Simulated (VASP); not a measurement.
Input:

```yaml
crystal:
  lattice:
    - [0.00000, 2.99706, 2.87718]
    - [2.87718, 0.00000, 2.87718]
    - [2.87718, 2.99706, 0.00000]
  atoms:
    - { symbol: Pb, position: [0.00000, 0.00000, 0.00000] }
    - { symbol: F, position: [0.25000, 0.25000, 0.25000] }
    - { symbol: F, position: [0.75000, 0.75000, 0.75000] }
```

These are PBE GGA, VASP's PBE PAW potentials (set 64) (plane waves; VASP) values and carry that method's errors. Run with 600 eV cut-off, 6×6×6 Γ-centred mesh, Gaussian smearing of 0.050 eV, potentials Pb_d F.

Give the stress tensor in GPa (positive for a compressed cell).

```
7.29  0.00  0.00
0.00  5.22  0.00
0.00  0.00  7.29
```
The pressure is its mean diagonal, 6.60 GPa.

The compound is PbF2 in the fluorite structure, the β form. This cell was strained or had an atom moved on purpose.
